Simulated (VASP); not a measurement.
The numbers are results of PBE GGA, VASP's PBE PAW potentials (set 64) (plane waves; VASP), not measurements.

VASP input:

POSCAR:
```
CuGa31As32
1
   11.5222104216     0.0000000000     0.0000000000
    0.0000000000    11.5222104216    -0.0000000000
   -0.0000000000    -0.0000000000    11.5222104216
Ga As Cu
31 32 1
Direct
  0.5000000000   0.0000000000   0.0000000000
  0.7500000000   0.2500000000   0.0000000000
  0.7500000000   0.0000000000   0.2500000000
  0.0000000000   0.0000000000   0.0000000000
  0.2500000000   0.2500000000   0.0000000000
  0.5000000000   0.5000000000   0.0000000000
  0.7500000000   0.7500000000   0.0000000000
  0.2500000000   0.0000000000   0.2500000000
  0.5000000000   0.2500000000   0.2500000000
  0.7500000000   0.5000000000   0.2500000000
  0.5000000000   0.0000000000   0.5000000000
  0.7500000000   0.2500000000   0.5000000000
  0.7500000000   0.0000000000   0.7500000000
  0.0000000000   0.5000000000   0.0000000000
  0.2500000000   0.7500000000   0.0000000000
  0.0000000000   0.2500000000   0.2500000000
  0.2500000000   0.5000000000   0.2500000000
  0.5000000000   0.7500000000   0.2500000000
  0.0000000000   0.0000000000   0.5000000000
  0.2500000000   0.2500000000   0.5000000000
  0.7500000000   0.7500000000   0.5000000000
  0.2500000000   0.0000000000   0.7500000000
  0.5000000000   0.2500000000   0.7500000000
  0.7500000000   0.5000000000   0.7500000000
  0.0000000000   0.7500000000   0.2500000000
  0.0000000000   0.5000000000   0.5000000000
  0.2500000000   0.7500000000   0.5000000000
  0.0000000000   0.2500000000   0.7500000000
  0.2500000000   0.5000000000   0.7500000000
  0.5000000000   0.7500000000   0.7500000000
  0.0000000000   0.7500000000   0.7500000000
  0.6250000000   0.1250000000   0.1250000000
  0.8750000000   0.3750000000   0.1250000000
  0.8750000000   0.1250000000   0.3750000000
  0.1250000000   0.1250000000   0.1250000000
  0.3750000000   0.3750000000   0.1250000000
  0.6250000000   0.6250000000   0.1250000000
  0.8750000000   0.8750000000   0.1250000000
  0.3750000000   0.1250000000   0.3750000000
  0.6254130000   0.3791350000   0.3785160000
  0.8750000000   0.6250000000   0.3750000000
  0.6250000000   0.1250000000   0.6250000000
  0.8750000000   0.3750000000   0.6250000000
  0.8750000000   0.1250000000   0.8750000000
  0.1250000000   0.6250000000   0.1250000000
  0.3750000000   0.8750000000   0.1250000000
  0.1250000000   0.3750000000   0.3750000000
  0.3759360000   0.6266890000   0.3753570000
  0.6250000000   0.8750000000   0.3750000000
  0.1250000000   0.1250000000   0.6250000000
  0.3760740000   0.3791450000   0.6264650000
  0.6228940000   0.6213760000   0.6265390000
  0.8750000000   0.8750000000   0.6250000000
  0.3750000000   0.1250000000   0.8750000000
  0.6250000000   0.3750000000   0.8750000000
  0.8750000000   0.6250000000   0.8750000000
  0.1250000000   0.8750000000   0.3750000000
  0.1250000000   0.6250000000   0.6250000000
  0.3750000000   0.8750000000   0.6250000000
  0.1250000000   0.3750000000   0.8750000000
  0.3750000000   0.6250000000   0.8750000000
  0.6250000000   0.8750000000   0.8750000000
  0.1250000000   0.8750000000   0.8750000000
  0.4995300000   0.4975620000   0.5034130000
```

**INCAR**
```
NELECT=267.0
MAGMOM=64*0.0156
NELMIN=4
NUPDOWN=1
LREAL=Auto
EDIFF=1E-5
PREC=Normal
ISPIN=2   # spin-polarised
LWAVE=.False.
ISMEAR=0
ISIF=2   # forces and stress, cell fixed
NELM=100   # most electronic steps
ENCUT=400
SYSTEM=CuGa31As32
SIGMA=0.05
EDIFFG=-0.03   # ionic stop
LMAXMIX=4
GGA=PE   # PBE
ISYM=0
LASPH=.True.
LCHARG=.False.
ALGO=Fast   # Davidson, then RMM-DIIS
IBRION=2   # conjugate gradients
LORBIT=10
NSW=60
```

File KPOINTS:
```
kpoints
0
gamma
1 1 1
```

POTCAR, in this order: Ga As Cu (PBE.64 set). Program: vasp_gam.

The resulting files:

**OSZICAR**
```
...
RMM:  13    -0.251177030601E+03    0.16936E+00   -0.89725E-02   755   0.518E-01    0.430E+00
RMM:  14    -0.251011229276E+03    0.16580E+00   -0.91108E-02   785   0.545E-01    0.366E+00
RMM:  15    -0.250935954529E+03    0.75275E-01   -0.29553E-02   793   0.352E-01    0.327E+00
RMM:  16    -0.250799186389E+03    0.13677E+00   -0.11571E-01   861   0.689E-01    0.230E+00
RMM:  17    -0.250750057051E+03    0.49129E-01   -0.28775E-02   850   0.294E-01    0.182E+00
RMM:  18    -0.250720079868E+03    0.29977E-01   -0.16550E-02   849   0.216E-01    0.142E+00
RMM:  19    -0.250685270682E+03    0.34809E-01   -0.52068E-02   893   0.410E-01    0.644E-01
RMM:  20    -0.250685873205E+03   -0.60252E-03   -0.12346E-03   766   0.695E-02    0.672E-01
RMM:  21    -0.250682768549E+03    0.31047E-02   -0.16249E-03   773   0.589E-02    0.552E-01
RMM:  22    -0.250677162167E+03    0.56064E-02   -0.10130E-02   869   0.163E-01    0.180E-01
RMM:  23    -0.250676877199E+03    0.28497E-03   -0.68409E-04   762   0.364E-02    0.124E-01
RMM:  24    -0.250676611343E+03    0.26586E-03   -0.68451E-04   685   0.494E-02    0.296E-02
RMM:  25    -0.250676620173E+03   -0.88302E-05   -0.42782E-05   488   0.167E-02
   1 F= -.25067662E+03 E0= -.25065970E+03  d E =-.250677E+03  mag=     1.0000
       N       E                     dE             d eps       ncg     rms          rms(c)
DAV:   1    -0.250771713303E+03   -0.95102E-01   -0.20951E+00   752   0.262E+00    0.501E-01
RMM:   2    -0.250779678245E+03   -0.79649E-02   -0.11373E-01   768   0.766E-01    0.194E-01
RMM:   3    -0.250781485498E+03   -0.18073E-02   -0.24023E-02   873   0.331E-01    0.142E-01
RMM:   4    -0.250781558588E+03   -0.73090E-04   -0.30773E-03   813   0.157E-01    0.107E-01
RMM:   5    -0.250781442953E+03    0.11563E-03   -0.10690E-03   759   0.813E-02    0.520E-02
RMM:   6    -0.250781502018E+03   -0.59065E-04   -0.58231E-04   723   0.406E-02    0.334E-02
RMM:   7    -0.250781488144E+03    0.13874E-04   -0.10928E-04   563   0.258E-02    0.179E-02
RMM:   8    -0.250781490574E+03   -0.24297E-05   -0.45287E-05   486   0.139E-02
   2 F= -.25078149E+03 E0= -.25076331E+03  d E =-.104870E+00  mag=     1.0000
       N       E                     dE             d eps       ncg     rms          rms(c)
DAV:   1    -0.250809656518E+03   -0.28168E-01   -0.16146E+00   744   0.232E+00    0.448E-01
RMM:   2    -0.250816175750E+03   -0.65192E-02   -0.89403E-02   780   0.677E-01    0.184E-01
RMM:   3    -0.250817422966E+03   -0.12472E-02   -0.17000E-02   858   0.323E-01    0.176E-01
RMM:   4    -0.250817334213E+03    0.88753E-04   -0.32123E-03   795   0.168E-01    0.870E-02
RMM:   5    -0.250817314785E+03    0.19428E-04   -0.12773E-03   732   0.599E-02    0.413E-02
RMM:   6    -0.250817350377E+03   -0.35593E-04   -0.34701E-04   733   0.321E-02    0.240E-02
RMM:   7    -0.250817350742E+03   -0.36505E-06   -0.55971E-05   504   0.248E-02
   3 F= -.25081735E+03 E0= -.25079789E+03  d E =-.140731E+00  mag=     1.0000
       N       E                     dE             d eps       ncg     rms          rms(c)
DAV:   1    -0.250844545570E+03   -0.27195E-01   -0.16186E+00   676   0.232E+00    0.375E-01
RMM:   2    -0.250852143324E+03   -0.75978E-02   -0.89800E-02   786   0.692E-01    0.167E-01
RMM:   3    -0.250853353334E+03   -0.12100E-02   -0.16486E-02   835   0.316E-01    0.195E-01
RMM:   4    -0.250853238937E+03    0.11440E-03   -0.32937E-03   787   0.170E-01    0.794E-02
RMM:   5    -0.250853167811E+03    0.71126E-04   -0.11189E-03   710   0.531E-02    0.376E-02
RMM:   6    -0.250853192146E+03   -0.24335E-04   -0.31698E-04   735   0.300E-02    0.189E-02
RMM:   7    -0.250853193833E+03   -0.16866E-05   -0.41628E-05   472   0.231E-02
   4 F= -.25085319E+03 E0= -.25083303E+03  d E =-.358431E-01  mag=     1.0000
       N       E                     dE             d eps       ncg     rms          rms(c)
DAV:   1    -0.250855797521E+03   -0.26054E-02   -0.17415E+00   688   0.242E+00    0.393E-01
RMM:   2    -0.250864029433E+03   -0.82319E-02   -0.96570E-02   771   0.708E-01    0.193E-01
RMM:   3    -0.250865328261E+03   -0.12988E-02   -0.19225E-02   819   0.373E-01    0.224E-01
RMM:   4    -0.250865135261E+03    0.19300E-03   -0.38306E-03   792   0.185E-01    0.835E-02
RMM:   5    -0.250865070304E+03    0.64956E-04   -0.13132E-03   698   0.605E-02    0.386E-02
RMM:   6    -0.250865105826E+03   -0.35522E-04   -0.42965E-04   759   0.372E-02    0.205E-02
RMM:   7    -0.250865108791E+03   -0.29649E-05   -0.54373E-05   490   0.234E-02
   5 F= -.25086511E+03 E0= -.25084427E+03  d E =-.477580E-01  mag=     1.0000
       N       E                     dE             d eps       ncg     rms          rms(c)
DAV:   1    -0.250865131573E+03   -0.25747E-04   -0.97179E-03   784   0.180E-01    0.285E-02
RMM:   2    -0.250865173935E+03   -0.42361E-04   -0.50408E-04   755   0.537E-02    0.137E-02
RMM:   3    -0.250865179106E+03   -0.51717E-05   -0.88103E-05   538   0.284E-02    0.163E-02
RMM:   4    -0.250865178550E+03    0.55605E-06   -0.25655E-05   437   0.213E-02
   6 F= -.25086518E+03 E0= -.25084438E+03  d E =-.478278E-01  mag=     1.0000
       N       E                     dE             d eps       ncg     rms          rms(c)
DAV:   1    -0.250870025410E+03   -0.48463E-02   -0.26618E-01   688   0.968E-01    0.177E-01
RMM:   2    -0.250871420054E+03   -0.13946E-02   -0.17978E-02   776   0.309E-01    0.937E-02
RMM:   3    -0.250871652602E+03   -0.23255E-03   -0.38350E-03   830   0.173E-01    0.109E-01
RMM:   4    -0.250871604346E+03    0.48255E-04   -0.86215E-04   735   0.824E-02    0.357E-02
RMM:   5    -0.250871599380E+03    0.49663E-05   -0.28153E-04   672   0.313E-02    0.147E-02
RMM:   6    -0.250871604858E+03   -0.54781E-05   -0.61152E-05   519   0.187E-02
   7 F= -.25087160E+03 E0= -.25085073E+03  d E =-.642631E-02  mag=     1.0000
       N       E                     dE             d eps       ncg     rms          rms(c)
DAV:   1    -0.250871862807E+03   -0.26343E-03   -0.62585E-02   768   0.470E-01    0.877E-02
RMM:   2    -0.250872204578E+03   -0.34177E-03   -0.44116E-03   797   0.152E-01    0.490E-02
RMM:   3    -0.250872255934E+03   -0.51357E-04   -0.91048E-04   780   0.872E-02    0.548E-02
RMM:   4    -0.250872244729E+03    0.11206E-04   -0.21549E-04   570   0.477E-02    0.179E-02
RMM:   5    -0.250872246046E+03   -0.13176E-05   -0.82556E-05   504   0.197E-02
   8 F= -.25087225E+03 E0= -.25085134E+03  d E =-.706750E-02  mag=     1.0000
       N       E                     dE             d eps       ncg     rms          rms(c)
DAV:   1    -0.250873425616E+03   -0.11809E-02   -0.58189E-02   704   0.463E-01    0.845E-02
RMM:   2    -0.250873686372E+03   -0.26076E-03   -0.33705E-03   796   0.136E-01    0.311E-02
RMM:   3    -0.250873737938E+03   -0.51566E-04   -0.61864E-04   815   0.563E-02    0.245E-02
RMM:   4    -0.250873738037E+03   -0.98858E-07   -0.84565E-05   519   0.310E-02
   9 F= -.25087374E+03 E0= -.25085287E+03  d E =-.149199E-02  mag=     1.0000
       N       E                     dE             d eps       ncg     rms          rms(c)
DAV:   1    -0.250873847692E+03   -0.10975E-03   -0.28826E-02   752   0.329E-01    0.598E-02
RMM:   2    -0.250873981744E+03   -0.13405E-03   -0.17099E-03   796   0.979E-02    0.282E-02
RMM:   3    -0.250874010022E+03   -0.28278E-04   -0.35368E-04   754   0.531E-02    0.292E-02
RMM:   4    -0.250874005169E+03    0.48538E-05   -0.80016E-05   495   0.335E-02
  10 F= -.25087401E+03 E0= -.25085321E+03  d E =-.175912E-02  mag=     1.0000
       N       E                     dE             d eps       ncg     rms          rms(c)
DAV:   1    -0.250874302153E+03   -0.29213E-03   -0.45753E-02   688   0.404E-01    0.669E-02
RMM:   2    -0.250874529790E+03   -0.22764E-03   -0.26996E-03   801   0.130E-01    0.264E-02
RMM:   3    -0.250874579163E+03   -0.49373E-04   -0.56692E-04   763   0.535E-02    0.295E-02
RMM:   4    -0.250874578165E+03    0.99845E-06   -0.82773E-05   514   0.305E-02
  11 F= -.25087458E+03 E0= -.25085381E+03  d E =-.572996E-03  mag=     1.0000
```

**OUTCAR**
```
------------------------ aborting loop because EDIFF is reached ----------------------------------------
  FORCE on cell =-STRESS in cart. coord.  units (eV):
  Direction    XX          YY          ZZ          XY          YZ          ZX
  --------------------------------------------------------------------------------------
  Total       35.6480760     35.5111983     35.6894152     -0.0587708     -0.0452075     -0.0392269
  in kB       37.3369872     37.1936246     37.3802850     -0.0615552     -0.0473493     -0.0410854
  external PRESSURE =      37.3036323 kB  Pullay stress =       0.0000000 kB
  volume of cell :     1529.70
      direct lattice vectors                 reciprocal lattice vectors
    11.522210422  0.000000000  0.000000000     0.086788903  0.000000000  0.000000000
     0.000000000 11.522210422  0.000000000     0.000000000  0.086788903  0.000000000
     0.000000000  0.000000000 11.522210422     0.000000000  0.000000000  0.086788903
  FREE ENERGIE OF THE ION-ELECTRON SYSTEM (eV)
  ---------------------------------------------------
  free  energy   TOTEN  =      -250.8745781646 eV

  energy  without entropy=     -250.8330356165  energy(sigma->0) =     -250.85380689

 total charge

# of ion       s       p       d       tot
------------------------------------------
    1        1.083   1.145   0.126   2.353
    2        1.088   1.139   0.125   2.352
    3        1.088   1.139   0.125   2.352
    4        1.096   1.134   0.124   2.353
    5        1.088   1.138   0.125   2.352
    6        1.095   1.139   0.125   2.360
    7        1.088   1.139   0.125   2.352
    8        1.088   1.138   0.125   2.351
    9        1.091   1.133   0.124   2.348
   10        1.090   1.134   0.124   2.349
   11        1.095   1.140   0.125   2.360
   12        1.090   1.133   0.124   2.348
   13        1.088   1.139   0.125   2.352
   14        1.083   1.145   0.126   2.353
   15        1.088   1.138   0.125   2.351
   16        1.088   1.139   0.125   2.352
   17        1.091   1.135   0.125   2.350
   18        1.090   1.134   0.124   2.348
   19        1.083   1.145   0.126   2.353
   20        1.091   1.133   0.124   2.348
   21        1.091   1.133   0.124   2.348
   22        1.088   1.138   0.125   2.352
   23        1.090   1.134   0.125   2.349
   24        1.090   1.134   0.124   2.349
   25        1.088   1.139   0.125   2.352
   26        1.095   1.140   0.125   2.360
   27        1.090   1.134   0.124   2.349
   28        1.088   1.139   0.125   2.352
   29        1.090   1.134   0.125   2.349
   30        1.090   1.133   0.124   2.348
   31        1.088   1.138   0.125   2.351
   32        1.217   1.590   0.024   2.831
   33        1.217   1.590   0.024   2.831
   34        1.217   1.590   0.024   2.831
   35        1.221   1.590   0.024   2.835
   36        1.222   1.588   0.023   2.833
   37        1.222   1.588   0.023   2.833
   38        1.221   1.590   0.024   2.835
   39        1.222   1.587   0.023   2.833
   40        1.220   1.576   0.031   2.827
   41        1.222   1.588   0.023   2.833
   42        1.222   1.587   0.023   2.833
   43        1.222   1.588   0.023   2.833
   44        1.221   1.590   0.024   2.835
   45        1.217   1.590   0.024   2.831
   46        1.217   1.590   0.024   2.831
   47        1.222   1.588   0.023   2.833
   48        1.219   1.576   0.031   2.827
   49        1.222   1.588   0.023   2.833
   50        1.217   1.590   0.024   2.831
   51        1.219   1.577   0.032   2.828
   52        1.219   1.576   0.031   2.827
   53        1.217   1.590   0.024   2.831
   54        1.217   1.590   0.024   2.831
   55        1.222   1.588   0.023   2.833
   56        1.217   1.590   0.024   2.831
   57        1.217   1.590   0.024   2.831
   58        1.222   1.588   0.023   2.833
   59        1.222   1.588   0.023   2.833
   60        1.217   1.590   0.024   2.831
   61        1.222   1.587   0.023   2.833
   62        1.217   1.590   0.024   2.831
   63        1.221   1.590   0.024   2.835
   64        0.412   0.395   9.184   9.990
--------------------------------------------------
tot         73.218  86.441  13.839 173.498

 magnetization (x)

# of ion       s       p       d       tot
------------------------------------------
    1       -0.000   0.004   0.002   0.006
    2        0.000   0.001   0.001   0.003
    3        0.000   0.001   0.001   0.003
    4        0.001   0.001   0.001   0.003
    5        0.000   0.001   0.001   0.003
    6        0.001   0.000   0.001   0.002
    7        0.000   0.001   0.001   0.003
    8        0.000   0.001   0.001   0.003
    9        0.000   0.003   0.002   0.006
   10        0.000   0.003   0.002   0.006
   11        0.001   0.000   0.001   0.002
   12        0.000   0.003   0.002   0.006
   13        0.000   0.001   0.001   0.003
   14       -0.000   0.004   0.002   0.005
   15        0.000   0.001   0.001   0.003
   16        0.000   0.001   0.001   0.003
   17        0.000   0.003   0.002   0.006
...
```
(Selected blocks of OUTCAR.)

CONTCAR:
```
CuGa31As32
   1.00000000000000
    11.5222104216000005    0.0000000000000000    0.0000000000000000
     0.0000000000000000   11.5222104216000005    0.0000000000000000
     0.0000000000000000    0.0000000000000000   11.5222104216000005
  Ga              As              Cu
    31    32     1
Direct
     0.4999594635402530    0.0001248855497945    0.0002283220531556
     0.7493084214201364    0.2505337036123791    0.9993736730885323
     0.7492774790788065    0.9991148358872768    0.2508886155788768
     0.9999790044166645    0.9999771067962024    0.0000343988777964
     0.2507749636879130    0.2506976907462375    0.0010384827398181
     0.4999787536331101    0.5000536759916715    0.0001937766774211
     0.7492211754222309    0.7493246198968091    0.0008728819269188
     0.2507928181442006    0.0010675362859075    0.2509232977349106
     0.5032898603643114    0.2529411365945618    0.2528472727287429
     0.7476184030051450    0.4970118681185071    0.2525779327931718
     0.4999708826283321    0.0001212848136885    0.5000699536036998
     0.7475309989809673    0.2527482667308793    0.4970383707241115
     0.7491514941190831    0.0009595286592374    0.7492331271602434
     0.9998729337904750    0.5000010204003701    0.0003030912875054
     0.2506350834969678    0.7494778554409288    0.9993999462897449
     0.0009508034851880    0.2507136193197099    0.2508531228788952
     0.2525674927261905    0.5031567859488892    0.2526267983788714
     0.4970079410131382    0.7474777638279663    0.2526350597041600
     0.9998690222077705    0.0000223213869801    0.5000231042614526
     0.2525516270834463    0.2527922663183442    0.5033050327779739
     0.7472931245262133    0.7472811884462225    0.5030845675064679
     0.2507652669368172    0.9991288959784305    0.7492879496572490
     0.4970773824666664    0.2525728966421389    0.7478312796907040
     0.7475930343266720    0.5028711234465489    0.7477230827123541
     0.9991783283036891    0.7494477448925413    0.2508634277042250
     0.0000739381840788    0.5000509275353341    0.5000755565623936
     0.2525511016631236    0.7475699383447422    0.4970401167448220
     0.9991842758144285    0.2506242190715112    0.7493416731664434
     0.2523008035451411    0.4970302723373961    0.7478229128252299
     0.5028940089952086    0.7475299935211530    0.7478055195455668
     0.0007884702726113    0.7493923439329920    0.7492137133891118
     0.6250509186439481    0.1250748910840899    0.1252758681953588
     0.8749704993117611    0.3748772379843014    0.1252012146174972
     0.8749705809317317    0.1251160181614433    0.3749891218998754
     0.1251782233206587    0.1251677303905207    0.1252326171642214
     0.3754439633984522    0.3754457001579884    0.1261960576515096
     0.6246596516816338    0.6246673426503996    0.1260541258306344
     0.8748240672967250    0.8748763074760360    0.1252234762070014
     0.3755031591595673    0.1263279051891199    0.3755626661016813
     0.6207016557441171    0.3797899632375573    0.3796815520666502
     0.8740861482217704    0.6246743814025321    0.3754369921340263
     0.6245893103189590    0.1261537955967237    0.6246041938886624
     0.8741589648660102    0.3753865061505354    0.6247408286466783
     0.8748001604018401    0.1251296160110106    0.8748783644390337
     0.1250055041823199    0.6250878689130563    0.1251964646244238
     0.3749877593211763    0.8750870054655387    0.1252562666131763
     0.1260711519689242    0.3754743725941558    0.3754613410581879
     0.3792799405672743    0.6206783856718838    0.3794464937325401
     0.6245716895121028    0.8740152915637195    0.3755041114949644
     0.1250416219525781    0.1249987580840455    0.6250734191144126
     0.3791134047719638    0.3793379461117428    0.6213370949496251
     0.6207841642922758    0.6206766439844278    0.6211698055716871
     0.8748265713945454    0.8750144435873541    0.6250619085633435
     0.3749437101056068    0.1250395649627014    0.8750962611701705
     0.6247221663529431    0.3753534606678589    0.8743028262125792
     0.8750376522687711    0.6251066213488918    0.8750928667865904
     0.1250897305364410    0.8751261642245109    0.3750533415750917
     0.1259785491010307    0.6246980551821789    0.6246945447580274
     0.3754517474389604    0.8740448062164216    0.6246880996074250
     0.1249197975120002    0.3749002630898110    0.8752730041074005
     0.3752559610309462    0.6246875333262911    0.8742561443779872
     0.6250327527756621    0.8751472082666649    0.8751027664948324
     0.1251480838764921    0.8748791464487021    0.8748681185534950
     0.4996393804618408    0.5000487483224310    0.5007219810206446
```

The cell is charged, with a uniform compensating background. The total energy holds no correction for the charge's periodic images, and the pressure depends on where the average potential is set to zero, so it isn't the physical pressure of the doped crystal. The supercell is sampled at Γ alone, which is coarse: total energies, pressure and levels can be off, energies of defects by several tenths of an eV.

The cell is a supercell with a defect, built from GaAs (zinc blende): Cu_Ga, charge -3. Cu on a Ga site is a double acceptor and can bind only two extra electrons, so at least one of the three goes into the host's conduction band: this is not a localised -3 state of the defect.
